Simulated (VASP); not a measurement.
## VASP 6.6.1, r²SCAN single-point calculation, LuP (strained zincblende)

INCAR

```
ALGO = Normal
LASPH = .TRUE.
PREC = Accurate
LCHARG = .FALSE.
LREAL = .FALSE.
IBRION = -1
NSW = 0
SIGMA = 0.01
ISIF = 2
NELM = 120
ENCUT = 520
LWAVE = .FALSE.
METAGGA = R2SCAN
ISMEAR = 0
EDIFF = 1E-7
NBANDS = 14
```

KPOINTS

```
KPOINTS created by Atomic Simulation Environment
0
Gamma
8 8 8
0 0 0
```

KPOINTS_OPT

```
special points
6
Reciprocal
0.0000000000 0.0000000000 0.0000000000 1
-0.5000000000 -0.5000000000 0.0000000000 1
-0.3750000000 -0.3750000000 0.2500000000 1
-0.3750000000 0.0000000000 0.3750000000 1
0.0000000000 0.0000000000 0.5000000000 1
-0.5000000000 -0.2500000000 0.2500000000 1
```

POSCAR

```
Lu P
 1.0000000000000000
    -0.0065466628000000    3.0622015292000002    3.0622015292000002
     3.0622015292000002   -0.0065466628000000    3.0622015292000002
     3.0622015292000002    3.0622015292000002   -0.0065466628000000
 Lu  P
   1   1
Cartesian
 -0.0013152948313420 -0.0013152948313420 -0.0013152948313420
  1.5307793937313421  1.5307793937313421  1.5307793937313419
```

VASP ran with the recommended PBE PAW datasets (14 valence electrons in the cell).

Command

```
mpirun -np 1 vasp_std
```

OSZICAR

```
N       E                     dE             d eps       ncg     rms          rms(c)
DAV:   1     0.340419691370E+01    0.34042E+01   -0.63997E+03  2688   0.101E+03
DAV:   2    -0.497661459251E+02   -0.53170E+02   -0.49590E+02  3062   0.380E+02
DAV:   3    -0.521224870455E+02   -0.23563E+01   -0.23441E+01  2792   0.549E+01
DAV:   4    -0.521464348310E+02   -0.23948E-01   -0.23915E-01  2732   0.390E+00
DAV:   5    -0.521469374864E+02   -0.50266E-03   -0.50255E-03  2606   0.527E-01    0.242E+01
DAV:   6    -0.495848507786E+02    0.25621E+01   -0.16388E+00  3102   0.220E+01    0.142E+01
DAV:   7    -0.496241219115E+02   -0.39271E-01   -0.71160E-01  3412   0.869E+00    0.396E+00
DAV:   8    -0.496177815807E+02    0.63403E-02   -0.77124E-02  3354   0.309E+00    0.854E-01
DAV:   9    -0.496175005401E+02    0.28104E-03   -0.38359E-03  3068   0.519E-01    0.216E-01
DAV:  10    -0.496176570056E+02   -0.15647E-03   -0.87568E-04  3076   0.248E-01    0.147E-01
DAV:  11    -0.496176377754E+02    0.19230E-04   -0.15399E-04  3304   0.153E-01    0.479E-02
DAV:  12    -0.496176449613E+02   -0.71859E-05   -0.97975E-06  2746   0.239E-02    0.318E-03
DAV:  13    -0.496176444394E+02    0.52197E-06   -0.74239E-07  3000   0.110E-02    0.179E-03
DAV:  14    -0.496176442117E+02    0.22763E-06   -0.30478E-08  1474   0.334E-03    0.442E-04
DAV:  15    -0.496176441419E+02    0.69789E-07   -0.11904E-08  1324   0.203E-03
   1 F= -.49617644E+02 E0= -.49617644E+02  d E =-.866549-112
       N       E                     dE             ncg
DAV:   1     0.135389654758E+04   -0.28285E+04      240
DAV:   2     0.104551576731E+04   -0.30838E+03      282
DAV:   3     0.103037187268E+04   -0.15144E+02      252
DAV:   4     0.103022366563E+04   -0.14821E+00      262
DAV:   5     0.103021935547E+04   -0.43102E-02      204
DAV:   6     0.103021922485E+04   -0.13062E-03      292
DAV:   7     0.103021922213E+04   -0.27126E-05      212
DAV:   8     0.103021922211E+04   -0.22233E-07      180
```

From OUTCAR

```
k-points           NKPTS =     65   k-points in BZ     NKDIM =     65   number of bands    NBANDS=     14

   NELECT =      14.0000    total number of electrons

   dimension x,y,z NGX =    32 NGY =   32 NGZ =   32
   dimension x,y,z NGXF=    64 NGYF=   64 NGZF=   64

  energy-cutoff  :      520.00
  volume of cell :       57.61
      direct lattice vectors                 reciprocal lattice vectors
    -0.006546663  3.062201529  3.062201529    -0.162758533  0.163107239  0.163107239
     3.062201529 -0.006546663  3.062201529     0.163107239 -0.162758533  0.163107239
     3.062201529  3.062201529 -0.006546663     0.163107239  0.163107239 -0.162758533

 k-points in reciprocal lattice and weights: KPOINTS created by Atomic Simulation Env
   0.00000000  0.00000000  0.00000000       0.002
   0.12500000 -0.00000000 -0.00000000       0.012
   0.25000000 -0.00000000 -0.00000000       0.012
   0.37500000 -0.00000000 -0.00000000       0.012
   0.50000000 -0.00000000 -0.00000000       0.006
   0.12500000  0.12500000 -0.00000000       0.012
   0.25000000  0.12500000 -0.00000000       0.023
   0.37500000  0.12500000 -0.00000000       0.023
   ...

 E-fermi :   1.2527

 k-point     1 :       0.0000    0.0000    0.0000
  band No.  band energies     occupation
      1     -25.4319      2.00000
      2     -25.4316      2.00000
      3     -25.4315      2.00000
      4      -8.1622      2.00000
      5       0.3755      2.00000
      6       0.3756      2.00000
      7       0.3934      2.00000
      8       4.7574      0.00000
      9       5.4218      0.00000
     10       5.4218      0.00000
     11       9.2026      0.00000
     12       9.2207      0.00000
     13       9.2208      0.00000
     14      11.0892      0.00000

 k-point     2 :       0.1250   -0.0000   -0.0000
  band No.  band energies     occupation
      1     -25.4409      2.00000
      2     -25.4333      2.00000
      3     -25.4329      2.00000
      4      -8.0462      2.00000
      5       0.0578      2.00000
      6       0.4318      2.00000
      7       0.4464      2.00000
      8       5.3008      0.00000
      9       5.3045      0.00000
     10       5.3467      0.00000
     11       8.7301      0.00000
     12       9.4609      0.00000
     13       9.4698      0.00000
     14      10.2006      0.00000

 k-point     3 :       0.2500   -0.0000   -0.0000
  band No.  band energies     occupation
      1     -25.4631      2.00000
      2     -25.4365      2.00000
      3     -25.4361      2.00000
      4      -7.7528      2.00000
      5      -0.5035      2.00000
      6       0.5552      2.00000
      7       0.5664      2.00000
      8       5.2164      0.00000
      9       5.2295      0.00000
     10       6.2616      0.00000
     11       7.6830      0.00000
     12       9.0770      0.00000
     13       9.1045      0.00000
     14       9.4336      0.00000

 k-point     4 :       0.3750   -0.0000   -0.0000
  band No.  band energies     occupation
      1     -25.4851      2.00000
      2     -25.4398      2.00000
      3     -25.4394      2.00000
      4      -7.4383      2.00000
      5      -0.9006      2.00000
      6       0.6557      2.00000
      7       0.6629      2.00000
      8       5.4792      0.00000
      9       5.5036      0.00000
     10       5.7064      0.00000
     11       7.3218      0.00000
     12       7.9769      0.00000
     13       8.0085      0.00000
     14      10.5083      0.00000

 k-point     5 :       0.5000   -0.0000   -0.0000
  band No.  band energies     occupation
      1     -25.4942      2.00000
      2     -25.4412      2.00000
      3     -25.4407      2.00000
      4      -7.3009      2.00000
      5      -1.0320      2.00000
      6       0.6890      2.00000
      7       0.6945      2.00000
      8       5.2542      0.00000
      9       5.8304      0.00000
     10       5.8648      0.00000
     11       7.2176      0.00000
     12       7.2877      0.00000
     13       7.3142      0.00000
     14      11.8889      0.00000

 k-point     6 :       0.1250    0.1250   -0.0000
  band No.  band energies     occupation
      1     -25.4411      2.00000
      2     -25.4351      2.00000
      3     -25.4349      2.00000
      4      -8.0070      2.00000
      5      -0.0309      2.00000
      6       0.4535      2.00000
      7       0.4655      2.00000
      8       4.8882      0.00000
      9       5.5862      0.00000
     10       5.5898      0.00000
     11       9.0459      0.00000
     12       9.0509      0.00000
     13       9.5608      0.00000
     14       9.8302      0.00000

 k-point     7 :       0.2500    0.1250   -0.0000
  band No.  band energies     occupation
      1     -25.4576      2.00000
      2     -25.4388      2.00000
      3     -25.4378      2.00000
      4      -7.7714      2.00000
      5      -0.4532      2.00000
      6       0.5328      2.00000
      7       0.5753      2.00000
      8       4.5696      0.00000
      9       5.6943      0.00000
     10       6.4776      0.00000
     11       7.8693      0.00000
     12       8.6490      0.00000
     13       9.2706      0.00000
     14      10.1481      0.00000

 k-point     8 :       0.3750    0.1250   -0.0000
  band No.  band energies     occupation
      1     -25.4786      2.00000
      2     -25.4423      2.00000
      3     -25.4419      2.00000
      4      -7.4604      2.00000
      5      -0.7992      2.00000
      6       0.5460      2.00000
      7       0.6900      2.00000
      8       4.6423      0.00000
      9       5.8783      0.00000
     10       5.8972      0.00000
     11       7.7926      0.00000
     12       7.8093      0.00000
     13       8.8617      0.00000
     14      10.3109      0.00000

 k-point     9 :       0.5000    0.1250   -0.0000
  band No.  band energies     occupation
      1     -25.4910      2.00000
      2     -25.4461      2.00000
      3     -25.4430      2.00000
      4      -7.2598      2.00000
      5      -0.9268      2.00000
      6       0.4870      2.00000
      7       0.7494      2.00000
      8       4.7856      0.00000
      9       5.5062      0.00000
     10       5.9002      0.00000
     11       7.3783      0.00000
     12       7.7310      0.00000
     13       8.0443      0.00000
     14      11.8299      0.00000

 k-point    10 :      -0.3750    0.1250   -0.0000
  band No.  band energies     occupation
      1     -25.4879      2.00000
      2     -25.4471      2.00000
      3     -25.4411      2.00000
      4      -7.3061      2.00000
      5      -0.8770      2.00000
      6       0.4538      2.00000
      7       0.7411      2.00000
      8       5.0584      0.00000
      9       5.2765      0.00000
     10       5.8154      0.00000
     11       7.4884      0.00000
     12       7.9555      0.00000
     13       8.1800      0.00000
     14      11.1478      0.00000

 k-point    11 :      -0.2500    0.1250    0.0000
  band No.  band energies     occupation
      1     -25.4714      2.00000
      2     -25.4443      2.00000
      3     -25.4374      2.00000
      4      -7.5665      2.00000
      5      -0.6585      2.00000
      6       0.4687      2.00000
      7       0.6585      2.00000
      8       4.8846      0.00000
      9       5.5832      0.00000
     10       6.0600      0.00000
     11       7.6393      0.00000
     12       8.3009      0.00000
     13       9.3194      0.00000
     14       9.8816      0.00000

 k-point    12 :      -0.1250    0.1250    0.0000
  band No.  band energies     occupation
      1     -25.4519      2.00000
      2     -25.4385      2.00000
      3     -25.4341      2.00000
      4      -7.8704      2.00000
      5      -0.2764      2.00000
      6       0.4668      2.00000
      7       0.5295      2.00000
      8       4.9503      0.00000
      9       5.4305      0.00000
     10       6.1023      0.00000
     11       8.0780      0.00000
     12       8.7495      0.00000
     13      10.0404      0.00000
     14      10.3236      0.00000

 k-point    13 :       0.2500    0.2500   -0.0000
  band No.  band energies     occupation
      1     -25.4636      2.00000
      2     -25.4430      2.00000
      3     -25.4428      2.00000
      4      -7.6125      2.00000
      5      -0.7097      2.00000
      6       0.6715      2.00000
      7       0.6835      2.00000
      8       3.9493      0.00000
      9       6.0508      0.00000
     10       7.1003      0.00000
     11       7.9522      0.00000
     12       8.1421      0.00000
     13       8.1491      0.00000
     14      10.4195      0.00000

 ...

  Total       -0.0213050     -0.0213050     -0.0213050      0.0139461      0.0139461      0.0139461
  in kB       -0.5924743     -0.5924743     -0.5924743      0.3878307      0.3878307      0.3878307
  external PRESSURE =      -0.5924743 kB  Pullay stress =       0.0000000 kB

 POSITION                                       TOTAL-FORCE (eV/Angst)
 -----------------------------------------------------------------------------------
      6.11654      6.11654      6.11654         0.000187      0.000187      0.000187
      1.53078      1.53078      1.53078        -0.000187     -0.000187     -0.000187
 -----------------------------------------------------------------------------------
    total drift:                                0.000030      0.000030      0.000030

  FREE ENERGIE OF THE ION-ELECTRON SYSTEM (eV)
  ---------------------------------------------------
  free  energy   TOTEN  =       -49.6176441419 eV

  energy  without entropy=      -49.6176441419  energy(sigma->0) =      -49.61764414
```

| Quantity | Value |
| --- | --- |
| gap between bands v and c | 2.00 eV |
| least direct gap | 2.00 eV |
| pressure | -0.1 GPa |

Band v is the last that the valence electrons fill when counted band by band, and c is the next.

The run took about 3.4 min on one core of a shared host (Intel Xeon Platinum 8488C) and held 0.23 GiB at most.
